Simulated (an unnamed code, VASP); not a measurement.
# MoWSeS3: VASP beside the unnamed code

Wanted: the spread between two codes on one cell, functional and k mesh. The cell is taken from a series of runs on this material, whose earlier steps may have relaxed, scaled, displaced or heated it; both programs get it as it stands.

Method: plane waves, with VASP 6.6.1 beside it; LDA and LDA, spin-orbit coupling, in the unnamed code.

**1. The starting structure**

The cell holds 6 atoms: 1 Mo, 3 S, 1 Se and 1 W. Cell: a = 3.155 Å, b = 3.155 Å, c = 41.700 Å, α = 90.0°, β = 90.0°, γ = 120.0°. It derives from Mo1S1Se1. Vacuum lies along c.

Structure file:

```xyz
6
Lattice="3.1550 0.0000 0.0000 -1.5775 2.7323 0.0000 0.0000 0.0000 41.7000" Properties=species:S:1:pos:R:3
Mo    0.0000    1.8215   17.9361
S     1.5775    0.9108   19.4662
S     0.0000    1.8215   25.4634
S     0.0000    1.8215   22.3626
Se    1.5775    0.9108   16.2366
W     3.1550    0.0000   23.9133
```

**2. VASP: single point, LDA, pair 1**

With cell and atoms fixed, the geometry can't cause a difference; cores, projectors, grids and the points listed under the comparison can.

Lines of VASP's logs that name or quote its potential files are left out.

The input, INCAR:

```
SYSTEM = MoWSeS3
PREC = Accurate
ENCUT = 520
EDIFF = 1E-06
NELM = 120
ISMEAR = 0
SIGMA = 0.01
LREAL = .FALSE.
ALGO = Normal
GGA = PW92
NBANDS = 28
LASPH = .TRUE.
LORBIT = 11
LWAVE = .FALSE.
LCHARG = .FALSE.
ISIF = 2
LDIPOL = .TRUE.
IDIPOL = 3
DIPOL = 0.5 0.5 0.501
LVHAR = .TRUE.
GGA_COMPAT = .FALSE.
EFERMI = MIDGAP
NELMDL = -8
KPAR = 2
```

The input, POSCAR:

```
MoWSeS3
1.0
    3.1550065893      0.0000000000      0.0000000000
   -1.5775032947      2.7323158554      0.0000000000
    0.0000000000      0.0000000000     41.7000000000
Mo S Se W
1 3 1 1
Direct
    0.3333333333      0.6666666667      0.4301214285
    0.6666666666      0.3333333334      0.4668163373
    0.3333333333      0.6666666667      0.6106319805
    0.3333333333      0.6666666667      0.5362741724
    0.6666666666      0.3333333334      0.3893680195
    1.0000000000      0.0000000000      0.5734614976
```

The input, KPOINTS:

```
Automatic mesh
0
Gamma
12 12 1
0 0 0
```

PAW data sets: Mo_sv, S, Se and W (LDA family, release 64).

Launch:

```console
mpirun -np 2 vasp_std
```

Numbers of over 12 decimals in the logs are rounded to 6 here.

The log of the run:

```text
[banner, memory and clock lines left out]
running    2 mpi-ranks, on    1 nodes
 distrk:  each k-point on    1 cores,    2 groups
 distr:  one band on    1 cores,    1 groups

 POSCAR found type information on POSCAR MoS SeW
 POSCAR found :  4 types and       6 ions
|                                                                             |
|               ----> ADVICE to this user running VASP <----                  |
|                                                                             |
|     You enforced a specific xc type in the INCAR file but a different       |
|     [... a line on the potential file left out ...]
|     I HOPE YOU KNOW WHAT YOU ARE DOING!                                     |
|                                                                             |

 LDA part: xc-table for (Slater(with rela. corr.)+PW92), standard interpolation
 POSCAR, INCAR and KPOINTS ok, starting setup
 FFT: planning ... GRIDC
 FFT: planning ... GRID_SOFT
 FFT: planning ... GRID
 WAVECAR not read
 entering main loop
       N       E                     dE             d eps       ncg     rms          rms(c)
DAV:   1     0.317050945029E+03    0.31705E+03   -0.19906E+04  1368   0.122E+03
DAV:   2    -0.184734778263E+02   -0.33552E+03   -0.32921E+03  1532   0.257E+02
DAV:   3    -0.512644133052E+02   -0.32791E+02   -0.32441E+02  1224   0.801E+01
DAV:   4    -0.523178860081E+02   -0.10535E+01   -0.10490E+01  1536   0.151E+01
DAV:   5    -0.523381744646E+02   -0.20288E-01   -0.20264E-01  1508   0.208E+00
DAV:   6    -0.523388940936E+02   -0.71963E-03   -0.71947E-03  1620   0.363E-01
DAV:   7    -0.523389156520E+02   -0.21558E-04   -0.21555E-04  1528   0.536E-02
DAV:   8    -0.523389163352E+02   -0.68321E-06   -0.68298E-06  1356   0.886E-03    0.371E+01
DAV:   9    -0.502709372327E+02    0.20680E+01   -0.12327E+01  1356   0.197E+01    0.149E+01
DAV:  10    -0.501145600840E+02    0.15638E+00   -0.71605E+00  1304   0.146E+01    0.905E+00
DAV:  11    -0.497470784299E+02    0.36748E+00   -0.18712E+00  1284   0.814E+00    0.212E+00
DAV:  12    -0.497373271338E+02    0.97513E-02   -0.12569E-01  1396   0.197E+00    0.828E-01
DAV:  13    -0.497340303029E+02    0.32968E-02   -0.14009E-02  1448   0.684E-01    0.372E-01
DAV:  14    -0.497334467982E+02    0.58350E-03   -0.33730E-03  1492   0.328E-01    0.156E-01
[...]
DAV:  21    -0.497341042191E+02   -0.63290E-04   -0.25765E-06  1084   0.569E-03    0.265E-03
DAV:  22    -0.497341576073E+02   -0.53388E-04   -0.32827E-06   940   0.452E-03    0.182E-03
DAV:  23    -0.497341848575E+02   -0.27250E-04   -0.47065E-07   908   0.213E-03    0.133E-03
DAV:  24    -0.497342050841E+02   -0.20227E-04   -0.40953E-07   848   0.174E-03    0.682E-04
DAV:  25    -0.497342147265E+02   -0.96424E-05   -0.38000E-07   884   0.133E-03    0.782E-04
DAV:  26    -0.497342184504E+02   -0.37239E-05   -0.46764E-08   684   0.750E-04    0.441E-04
DAV:  27    -0.497342225660E+02   -0.41156E-05   -0.10377E-07   756   0.706E-04    0.115E-04
DAV:  28    -0.497342235514E+02   -0.98541E-06   -0.13669E-08   664   0.360E-04
   1 F= -.49734224E+02 E0= -.49734224E+02  d E =0.000000E+00
```

Parts of OUTCAR (step 2):

```text
ion  position               nearest neighbor table
   1  0.333  0.667  0.430-   2 2.38   2 2.38   2 2.38   5 2.49   5 2.49   5 2.49
   2  0.667  0.333  0.467-   1 2.38   1 2.38   1 2.38
   3  0.333  0.667  0.611-   6 2.39   6 2.39   6 2.39
   4  0.333  0.667  0.536-   6 2.39   6 2.39   6 2.39
   5  0.667  0.333  0.389-   1 2.49   1 2.49   1 2.49
   6  0.000  0.000  0.573-   3 2.39   3 2.39   3 2.39   4 2.39   4 2.39   4 2.39

  LATTYP: Found a hexagonal cell.
 ALAT       =     3.1550065893
 C/A-ratio  =    13.2170880851

 Subroutine GETGRP returns: Found  6 space group operations
 (whereof  6 operations were pure point group operations)

The static configuration has the point symmetry C_3v.

 Found     19 irreducible k-points:

   k-points           NKPTS =     19   k-points in BZ     NKDIM =     19   number of bands    NBANDS=     28

   dimension x,y,z NGX =    24 NGY =   24 NGZ =  320
   dimension x,y,z NGXF=    48 NGYF=   48 NGZF=  640

   ENCUT  =  520.0 eV  38.22 Ry    6.18 a.u.   5.87  5.87 77.53*2*pi/ulx,y,z

   NELECT =      44.0000    total number of electrons

 k-points in reciprocal lattice and weights: Automatic mesh
   0.00000000  0.00000000  0.00000000       0.007
   0.08333333  0.00000000  0.00000000       0.042
   0.16666667  0.00000000  0.00000000       0.042
   0.25000000 -0.00000000  0.00000000       0.042
   0.33333333 -0.00000000  0.00000000       0.042
   0.41666667 -0.00000000  0.00000000       0.042
   0.50000000 -0.00000000  0.00000000       0.021
   0.08333333  0.08333333  0.00000000       0.042
   0.16666667  0.08333333  0.00000000       0.083
[...]
0.33333333  0.25000000  0.00000000       0.083
   0.33333333  0.33333333  0.00000000       0.014

 dipolmoment           0.000000      0.000000      0.036000 electrons x Angstroem

 average (electrostatic) potential at core
       1 -83.6761       2 -93.9233       3 -93.8099       4 -93.8386       5 -66.4271
       6 -47.9025

 E-fermi :  -1.0503

 k-point     1 :       0.0000    0.0000    0.0000
  band No.  band energies     occupation
    ...
     18      -3.6501      2.00000
     19      -3.3775      2.00000
     20      -3.3775      2.00000
     21      -2.5344      2.00000
     22      -1.4978      2.00000
     23       0.7500      0.00000
     24       0.7500      0.00000
     25       0.9759      0.00000
     26       0.9759      0.00000
     27       1.1581      0.00000
    ...

 k-point     2 :       0.0833    0.0000    0.0000
  band No.  band energies     occupation
    ...
     18      -3.5274      2.00000
     19      -3.4297      2.00000
     20      -3.2964      2.00000
     21      -2.5261      2.00000
     22      -1.6657      2.00000
     23       0.5939      0.00000
     24       0.7326      0.00000
     25       0.8186      0.00000
     26       0.8692      0.00000
     27       0.9565      0.00000
    ...

 k-point     3 :       0.1667    0.0000    0.0000
  band No.  band energies     occupation
    ...
     18      -3.7718      2.00000
     19      -3.5023      2.00000
     20      -3.2885      2.00000
     21      -2.6502      2.00000
     22      -2.1891      2.00000
     23      -0.0466      0.00000
     24       0.3771      0.00000
     25       0.5730      0.00000
     26       0.6990      0.00000
     27       0.8454      0.00000
    ...

  Total       -0.0514476     -0.0514476     -0.0002835      0.0000000      0.0000000      0.0000000
  in kB       -0.2293024     -0.2293024     -0.0012636      0.0000000      0.0000000      0.0000000
  external PRESSURE =      -0.1532895 kB  Pullay stress =       0.0000000 kB

  energy-cutoff  :      520.00
  volume of cell :      359.47
      direct lattice vectors                 reciprocal lattice vectors
     3.155006589  0.000000000  0.000000000     0.316956549  0.182994949  0.000000000
    -1.577503295  2.732315855  0.000000000     0.000000000  0.365989898  0.000000000
     0.000000000  0.000000000 41.700000000     0.000000000  0.000000000  0.023980815

 POSITION                                       TOTAL-FORCE (eV/Angst)
 -----------------------------------------------------------------------------------
     -0.00000      1.82154     17.93606         0.000000     -0.000000      0.067206
      1.57750      0.91077     19.46624         0.000000     -0.000000     -0.001316
     -0.00000      1.82154     25.46335        -0.000000      0.000000     -0.025717
     -0.00000      1.82154     22.36263         0.000000      0.000000      0.025883
      1.57750      0.91077     16.23665        -0.000000     -0.000000     -0.067664
      0.00000      0.00000     23.91334         0.000000     -0.000000      0.001609
 -----------------------------------------------------------------------------------
    total drift:                                0.000000     -0.000000     -0.000164

  FREE ENERGIE OF THE ION-ELECTRON SYSTEM (eV)
  ---------------------------------------------------
  free  energy   TOTEN  =       -49.7342235514 eV

  energy  without entropy=      -49.7342235514  energy(sigma->0) =      -49.73422355

 vacuum level on the upper side and lower side of the slab         3.968         3.213

 total charge
# of ion       s       p       d       tot
------------------------------------------
    1        2.298   6.223   4.045  12.566
    2        1.363   2.340   0.000   3.703
    3        1.357   2.363   0.000   3.720
    4        1.358   2.360   0.000   3.718
    5        1.485   2.358   0.072   3.915
    6        0.573   0.727   4.326   5.626
--------------------------------------------------
tot          8.433  16.371   8.443  33.247

[... 3 further parts left out ...]
```

This run has no spin polarisation, so a moment on Mo and W, if there is one, isn't seen.

**3. The unnamed code: single point, LDA, pair 1**

The unnamed code runs on its PAW soft_1 files.

The same cell, functional (in two slightly different forms) and mesh now go to the unnamed code, which takes its cutoff from its data sets.

The input, input.yaml:

```yaml
crystal:
  lattice:
    - [3.1550065893, 0.0, 0.0]
    - [-1.5775032947, 2.7323158554, 0.0]
    - [0.0, 0.0, 41.7]
  atoms:
    - { symbol: Mo, position: [0.3333333333, 0.6666666667, 0.4301214285] }
    - { symbol: S, position: [0.6666666667, 0.3333333333, 0.4668163373] }
    - { symbol: Se, position: [0.6666666667, 0.3333333333, 0.3893680195] }
    - { symbol: W, position: [0.0, 0.0, 0.5734614976] }
    - { symbol: S, position: [0.3333333333, 0.6666666667, 0.6106319805] }
    - { symbol: S, position: [0.3333333333, 0.6666666667, 0.5362741724] }
  periodic: [true, true, false]
kpoints:
  mp_grid: { grid: [12, 12, 1] }
hamiltonian:
  xc: lda
  pseudopotentials: { kind: paw, paw: { folder: soft_1 }, xc_functional: pbe }
scf:
  occupations: { method: fixed }
  n_extra_bands: 6
output:
  eigenvalues: true
  forces: true
  stress: true
  band_densities: [{ e_range: [-0.08, 0] }, { e_range: [0.83, 0.96] }]
  volumetric_format: npy
```

Launch:

```console
dft run input.yaml --threads 2 --pin off --max-ram 92160MiB --backend cuda --events-out ev --progress --plain --runs-dir out --devices 1 --max-vram 13GiB
```

The log of the run:

```text
scf.n_extra_bands = 6 over 31 filled bands (N_el = 62.0): the run solves 37 bands
GPUs: using 1 of 1 available (devices: 1).
Engine: dft, x86_64-unknown-linux-gnu
Pseudopotentials: kind: paw
Pseudopotential: Mo, paw, valence charge 14, recommended cutoff 420 eV (normal), soft_1/Mo.paw
Pseudopotential: S, paw, valence charge 6, recommended cutoff 420 eV (normal), soft_1/S.paw
Pseudopotential: Se, paw, valence charge 16, recommended cutoff 420 eV (normal), soft_1/Se.paw
Pseudopotential: W, paw, valence charge 14, recommended cutoff 420 eV (normal), soft_1/W.paw
Functional definition: SPW92
  exchange = slater_x
  correlation = pw_c
device memory: the entry about to start is reckoned to put 3.7 GiB on a device that reports 67.2 GiB free (of which the cap on the GPU budget leaves the run 13.0 GiB)
GPU FFT provider: cuFFT
GPU libraries: cuBLAS 13.8.2, cuFFT 12.4.0, cuSOLVER 12.3.4
Crystal: 6 atoms, lattice volume = 359.474 Å³
Basis set: ecut = 420 eV, 6919 PW (Γ)
Bands: 37, of which v1, the nominal top of the filled ones, is band 31 counted from 1 (30 counted from 0)
Symmetry: 6 space group operations
Space group: P3m1 (ITA 156), of the structure as read, at distance tolerance 7.1e-5 Å
k-points: 19 of 144 (time reversal used)
Non-local potential: Mo, projectors of the file, l = 0: 3, l = 1: 2, l = 2: 2, l = 3: 1
Non-local potential: S, projectors of the file, l = 0: 2, l = 1: 2, l = 2: 1
Non-local potential: Se, projectors of the file, l = 0: 2, l = 1: 2, l = 2: 3, l = 3: 1
Non-local potential: W, projectors of the file, l = 0: 3, l = 1: 2, l = 2: 2, l = 3: 1
PAW form: soft (Blöchl's): semilocal exchange-correlation on the pseudo side does not see the compensation charge
PAW frozen core: Mo, regenerated for the run's functional, and the local potential with it (the file was generated under x = pbe(κ = 0.804, μ = 0.219515), c = pbe(β = 0.066725))
PAW frozen core: S, regenerated for the run's functional, and the local potential with it (the file was generated under x = pbe(κ = 0.804, μ = 0.219515), c = pbe(β = 0.066725))
PAW frozen core: Se, regenerated for the run's functional, and the local potential with it (the file was generated under x = pbe(κ = 0.804, μ = 0.219515), c = pbe(β = 0.066725))
PAW frozen core: W, regenerated for the run's functional, and the local potential with it (the file was generated under x = pbe(κ = 0.804, μ = 0.219515), c = pbe(β = 0.066725))
PAW one-centre angular grid: Mo, 590 points (default); XC on 64 Gauss nodes
PAW one-centre angular grid: S, 110 points (default); XC on 64 Gauss nodes
PAW one-centre angular grid: Se, 590 points (default); XC on 64 Gauss nodes
PAW one-centre angular grid: W, 590 points (default); XC on 64 Gauss nodes
Initial wavefunctions: pseudopotential atomic-orbital guess
GPU buffer pool allocated for 165888 grid points (all kernels)
GPU transforms: local potential and band sums: pruned to the plane-wave sphere, on 24×24×288
Functional: x = slater, c = lda
SCF iter   1: F=—  HF=-22972.306963 eV  |F-HF|=—  |Δ(HF+E_count)|=         —  Δρ=3.47e-2  dr2=6.02e0  ethr=3.10e-3  ⟨swp⟩=7.6  Hψ=3991  notcnv=0  defer=66
preconditioner: auto → Resta (q_TF=auto, 2.036 Å⁻¹)  ε∞=2.8  [insulator: Δε(μ)=0.844 eV  Ē_g=8.649 eV  n_scr=26 (ndim 8)  ℏωp=11.8 eV  f_vac=0.687  ε∞_Penn≈2.8  vacuum switching on, ρ_ref=5.4e-3 e/Å³]
SCF iter   2: F=—  HF=-22971.192510 eV  |F-HF|=—  |Δ(HF+E_count)|=    1.11e0  Δρ=1.86e-2  dr2=3.89e0  ethr=3.10e-3  ⟨swp⟩=5.8  Hψ=1933  notcnv=0  defer=71
SCF iter   3: F=—  HF=-22970.733263 eV  |F-HF|=—  |Δ(HF+E_count)|=   4.59e-1  Δρ=1.01e-2  dr2=4.06e-1  ethr=3.10e-3  ⟨swp⟩=4.3  Hψ=1579  notcnv=0  defer=50
SCF iter   4: F=—  HF=-22970.636641 eV  |F-HF|=—  |Δ(HF+E_count)|=   9.66e-2  Δρ=3.33e-3  dr2=4.41e-2  ethr=6.55e-4  ⟨swp⟩=3.4  Hψ=1459  notcnv=0  defer=73
SCF iter   5: F=—  HF=-22970.633781 eV  |F-HF|=—  |Δ(HF+E_count)|=   2.86e-3  Δρ=1.24e-3  dr2=2.42e-2  ethr=7.12e-5  ⟨swp⟩=4.0  Hψ=1536  notcnv=0  defer=76
SCF iter   6: F=—  HF=-22970.631294 eV  |F-HF|=—  |Δ(HF+E_count)|=   2.49e-3  Δρ=4.67e-4  dr2=1.66e-3  ethr=3.90e-5  ⟨swp⟩=3.0  Hψ=1001  notcnv=0  defer=76
SCF iter   7: F=—  HF=-22970.631483 eV  |F-HF|=—  |Δ(HF+E_count)|=   1.90e-4  Δρ=2.42e-4  dr2=3.45e-4  ethr=2.68e-6  ⟨swp⟩=3.3  Hψ=1524  notcnv=0  defer=76
SCF iter   8: F=—  HF=-22970.631421 eV  |F-HF|=—  |Δ(HF+E_count)|=   6.23e-5  Δρ=1.24e-4  dr2=2.13e-4  ethr=5.56e-7  ⟨swp⟩=3.0  Hψ=1173  notcnv=0  defer=76
SCF iter   9: F=—  HF=-22970.631496 eV  |F-HF|=—  |Δ(HF+E_count)|=   7.53e-5  Δρ=5.68e-5  dr2=2.81e-5  ethr=3.43e-7  ⟨swp⟩=2.7  Hψ=995  notcnv=0  defer=75
SCF iter  10: F=—  HF=-22970.631791 eV  |F-HF|=—  |Δ(HF+E_count)|=   2.95e-4  Δρ=2.12e-5  dr2=2.99e-6  ethr=4.53e-8  ⟨swp⟩=3.3  Hψ=1371  notcnv=0  defer=74
SCF iter  11: F=—  HF=-22970.631793 eV  |F-HF|=—  |Δ(HF+E_count)|=   1.79e-6  Δρ=5.05e-6  dr2=2.14e-7  ethr=4.83e-9  ⟨swp⟩=3.0  Hψ=1231  notcnv=0  defer=74
SCF iter  12: F=-22970.631793 eV  HF=-22970.631793 eV  |F-HF|=2.20e-8  |Δ(HF+E_count)|=   1.86e-7  Δρ=2.56e-6  dr2=4.30e-8  ethr=1.61e-10  ⟨swp⟩=21.3  Hψ=5412  notcnv=0
SCF 1 converged in 12 iterations: F = -22970.631793 eV  dr2 = 4.30e-8
  greatest PAW one-centre occupation: 1.000 electrons in one spin orbital (limit 2), on the Se atom at site 2 (counted from 0), in its partial waves of l = 2
SCF converged after 12 iterations
Free energy (F): -22970.631793 eV
Harris-Foulkes:  -22970.631793 eV  (|F-HF|=2.20e-8)
Internal energy: -22970.631793 eV  (E = F + TS)
E sigma→0 (E₀):  -22970.631793 eV
Fermi energy:    -5.073077 eV
--- Per-component energies (eV) ---
  E_band       = -1726.654300
  E_kinetic    = 1281.251350
  E_local      = -268238.516691  (includes V_loc(G=0)·N_el)
  E_nonlocal   = -109.344951
  E_hartree    = 133344.929403
  E_xc         = -793.557922
  E_vxc        = -794.325414  (∫ρ·V_xc dr)
  E_paw        = -15200.968908  (= ΣΔE_a)
  E_vpaw       = -555.553222  (= ΣTr[D̂ρ^β])
  E_aug_tail   = -0.000172  (compensation charges beyond the density's cutoff)
  E_ewald      = 126742.143080
  E_core_change = 3.433018  (= ΣΔE_core)
  E_smearing   = -0.000000  (= −TS)
  E_closure    = 0.000000  (closes the sum)
  Σ components = -22970.631793   (vs F -22970.631793, Δ=0.00e0)
--- Forces (eV/Å), atoms counted from 1 ---
  atom   1  Mo     0.00000000    -0.00000000     0.00326975
  atom   2  S      0.00000000     0.00000000    -0.00098952
  atom   3  Se    -0.00000000     0.00000000    -0.00258916
  atom   4  W      0.00000000    -0.00000000     0.00030948
  atom   5  S      0.00000000     0.00000000     0.00048215
  atom   6  S     -0.00000000     0.00000000    -0.00034334
  max |Σ_I F_I| component: 1.39e-4 eV/Å
--- 2D stress c σ (N/m, compression-positive) ---
        0.005255       0.000000       0.000000
        0.000000       0.005255       0.000000
        0.000000       0.000000       0.000000
  P = ½ c Tr σ = 0.0053 N/m
--- Band table (eV; the first three rows and the last of 19) ---
  k-point 0: bands = [... 27 lower, -6.9651, -6.9651, -6.1172, -5.0731, -2.8376, -2.8376, -2.6205, -2.6205, ... 2 higher]
  k-point 1: bands = [... 27 lower, -7.0199, -6.8899, -6.1085, -5.2414, -3.0005, -2.8669, -2.7685, -2.7260, ... 2 higher]
  k-point 2: bands = [... 27 lower, -7.0969, -6.8825, -6.2322, -5.7663, -3.6465, -3.2172, -3.0198, -2.8907, ... 2 higher]
  k-point 18: bands = [... 27 lower, -8.1279, -7.8549, -5.8769, -5.5956, -4.0176, -3.7533, -3.1438, -2.5399, ... 2 higher]
--- Band densities, each state counted as filled ---
  window                                       electrons  max residual (eV)  cut levels
  e_range: [-0.08, 0]                           0.013889             2.0e-6           0
  e_range: [0.83, 0.96]                         0.083333             1.5e-4           0
```

Elapsed: 4.5 s, on 1 × NVIDIA H100 80GB HBM3 (shared by up to 6 runs) with 2 threads of AMD EPYC 7R13 (Zen 3), shared host; peak memory 1 GiB.

**4. Side by side**

Known differences besides the potentials themselves: fixed occupations in the unnamed code, narrow Gaussian smearing in VASP; the unnamed code cuts the interaction across the vacuum, VASP repeats the sheet with a dipole correction (LDIPOL); the data sets hold 62 valence electrons in the unnamed code (on its PAW soft_1 files) and 44 in VASP; the cutoff is 420 eV in the unnamed code and 520 eV in VASP; VASP's log shows a relativistic correction to its local exchange, the unnamed code's none. Total energies have different zeros and are not compared.

Compared:

```tsv
quantity	unnamed code	VASP	difference
gap on the k mesh (eV)	0.876	0.895	-0.019
```

Forces (eV/Å; atoms numbered as in POSCAR):

```tsv
atom	unnamed code x, y, z	VASP x, y, z
Mo1	0.000, 0.000, 0.003	0.000, 0.000, 0.067
S2	0.000, 0.000, -0.001	0.000, 0.000, -0.001
S3	0.000, 0.000, 0.000	0.000, 0.000, -0.026
S4	0.000, 0.000, 0.000	0.000, 0.000, 0.026
Se5	0.000, 0.000, -0.003	0.000, 0.000, -0.068
W6	0.000, 0.000, 0.000	0.000, 0.000, 0.002
```

The forces differ by 23 meV/Å r.m.s., where the r.m.s. force is 0.001 eV/Å in the unnamed code and 0.024 eV/Å in VASP: the atoms lie near their places of rest in the unnamed code, so a percentage would say little (all taken over all components). A gap on the mesh is an upper bound, since the band edges may lie between its points; neither run holds spin-orbit coupling, which can move the band edges of a compound of W. Where the cell holds vacuum, a pressure given here is an average over it and none of the material.

(Part 1 of 2 ends here.)

[Lines on the potential files, build, host, timing and source positions are cut from VASP's logs without a mark.]

[Logs are printed without paths, hosts, clocks, repeated set-up lines and the standing remarks that a program may print on its own settings, such as how far it seeks lower states.]

[Hosts, paths, dates, database ids (printed as entryN), source tags and the programs' standing remarks are cut or masked in the printed files.]

[VASP runs that did not converge can be left out without a line of their own.]
